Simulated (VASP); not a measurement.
A 63-atom supercell of CdTe (zinc blende) holds Te vacancy in charge state +1. It is relaxed twice, with the total moment held at 1 and at 3 μB. Method: PBE GGA, VASP's PBE PAW potentials (set 64) (plane waves; VASP). Numerical set-up: PREC = Normal, LREAL = Auto, ISYM = 0, NELECT = 569.0, EDIFF = 1E-5, 400 eV cut-off, 1×1×1 Γ-centred mesh, Gaussian smearing of 0.050 eV, potentials Cd Te.

The cell is charged, with a uniform compensating background. The supercell is sampled at Γ alone, which is coarse: total energies, pressure and levels can be off, energies of defects by several tenths of an eV.

**Question.** Which spin state lies lower, and by how much?

**Answer.** The state with 1 μB lies lower, by 1.60 eV. Its unpaired electron is spread over the cell rather than bound at the vacancy: the Cd atoms next to the vacancy carry only about 0.01 μB each, like those far away. The difference is therefore not the spin splitting of a localised defect level, and it depends on the cell size and the Γ-only sampling.

The cell is a supercell with a defect, built from CdTe (zinc blende).
